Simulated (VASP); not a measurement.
Output of a VASP run:

### OSZICAR
```
       N       E                     dE             d eps       ncg     rms          rms(c)
DAV:   1     0.102477890510E+03    0.10248E+03   -0.10857E+04   518   0.127E+03
DAV:   2    -0.178776611528E+02   -0.12036E+03   -0.11836E+03   657   0.261E+02
DAV:   3    -0.248344160191E+02   -0.69568E+01   -0.69431E+01   713   0.565E+01
DAV:   4    -0.249304680146E+02   -0.96052E-01   -0.96021E-01   709   0.768E+00
DAV:   5    -0.249327950666E+02   -0.23271E-02   -0.23267E-02   713   0.109E+00    0.474E+01
DAV:   6    -0.230540722952E+02    0.18787E+01   -0.62951E+00   608   0.125E+01    0.361E+01
DAV:   7    -0.230065141630E+02    0.47558E-01   -0.18501E+00   664   0.856E+00    0.368E+00
DAV:   8    -0.229460380083E+02    0.60476E-01   -0.31372E-01   580   0.347E+00    0.183E+00
DAV:   9    -0.229438568403E+02    0.21812E-02   -0.30409E-02   726   0.116E+00    0.880E-01
DAV:  10    -0.229439442199E+02   -0.87380E-04   -0.32155E-03   713   0.324E-01    0.311E-01
DAV:  11    -0.229440836721E+02   -0.13945E-03   -0.52047E-04   644   0.145E-01    0.290E-01
DAV:  12    -0.229440760058E+02    0.76663E-05   -0.83606E-05   706   0.552E-02    0.787E-02
DAV:  13    -0.229440834911E+02   -0.74853E-05   -0.12562E-05   587   0.266E-02    0.191E-02
DAV:  14    -0.229440858487E+02   -0.23575E-05   -0.31027E-06   675   0.143E-02    0.678E-03
DAV:  15    -0.229440859500E+02   -0.10135E-06   -0.27428E-07   451   0.455E-03
   1 F= -.22944086E+02 E0= -.22944086E+02  d E =-.229441E+02
```

### OUTCAR
```
------------------------ aborting loop because EDIFF is reached ----------------------------------------
  FORCE on cell =-STRESS in cart. coord.  units (eV):
  Direction    XX          YY          ZZ          XY          YZ          ZX
  --------------------------------------------------------------------------------------
  Total        0.0032456      0.0032456      0.0349624     -0.0000000     -0.0000000      0.0000000
  in kB        0.0650565      0.0650565      0.7008107     -0.0000000     -0.0000000      0.0000000
  external PRESSURE =       0.2769745 kB  Pullay stress =       0.0000000 kB
  volume of cell :       79.93
      direct lattice vectors                 reciprocal lattice vectors
     1.825862362 -3.162486159  0.000000000     0.273843204 -0.158103459  0.000000000
     1.825862362  3.162486159  0.000000000     0.273843204  0.158103459  0.000000000
     0.000000000  0.000000000  6.921256877     0.000000000  0.000000000  0.144482428
  FREE ENERGIE OF THE ION-ELECTRON SYSTEM (eV)
  ---------------------------------------------------
  free  energy   TOTEN  =       -22.9440859500 eV

  energy  without entropy=      -22.9440859500  energy(sigma->0) =      -22.94408595

 reached required accuracy - stopping structural energy minimisation
```
(Selected blocks of OUTCAR.)

**POSCAR**
```
HfS2
1
    1.8258623620    -3.1624861595    -0.0000000000
    1.8258623620     3.1624861595     0.0000000000
   -0.0000000000    -0.0000000000     6.9212568768
Hf S
1 2
Direct
  0.0000000000   0.0000000000   0.0000000000
  0.3333330000   0.6666670000   0.2079918535
  0.6666670000   0.3333330000   0.7920081465
```

Task: Write an INCAR and KPOINTS that could have produced this output.

Result: This is not unique; one that fits is the input of the run itself, PW91 GGA, plane waves, VASP's PBE PAW potentials (set 64).

### INCAR
```
# general
SYSTEM  = HfS2
PREC    = Accurate
ENCUT   = 520
LREAL   = .False.
LASPH   = .True.

# electronic loop
EDIFF   = 1E-6
NELM    = 100
ALGO    = Normal
LMAXMIX = 6

# smearing
ISMEAR  = 0
SIGMA   = 0.05

# functional
GGA     = 91

# ions
IBRION  = 2
NSW     = 60
ISIF    = 3
EDIFFG  = -0.02

# output
LWAVE   = .False.
LCHARG  = .False.
```

File KPOINTS:
```
kpoints
0
gamma
6 6 3
```

POTCAR, in this order: Hf_pv S (PBE.64 set). Program: vasp_std.

Without a dispersion term in the relaxation, distances and binding between the weakly bound layers, chains or molecules are unreliable, and so is what depends on them.

The compound is HfS2 in the 1T layered structure. It was relaxed first, which changed the volume by +20 %. The start is the result of an earlier pass.
